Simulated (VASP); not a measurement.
Level of theory: LDA (Ceperley-Alder, Perdew-Zunger), VASP's LDA PAW potentials (set 64) (plane waves; VASP 6.6.1). For the first row: Run with 520 eV cut-off, 6×6×6 Γ-centred mesh, Gaussian smearing of 0.050 eV, potentials Ba_sv Sn_d O.

| system | energy (eV/atom) |
|---|---|
| BaSnO$_{3}$ (cubic perovskite) | -7.0926 |
| Ba atom | -0.0108 |
| Sn atom | -0.4817 |
| O atom | -1.4448 |

Atoms are spin-polarised in a large box without symmetry, with the spin fixed by Hund's rule, and may not be in the lowest state of each functional; no zero-point energy is added.

Task: What is the cohesive energy per atom of BaSnO3?

Result: The references average (1×(-0.0108) + 1×(-0.4817) + 3×(-1.4448))/5 = -0.9654 eV, so the cohesive energy is -0.9654 − (-7.0926) = 6.127 eV/atom.
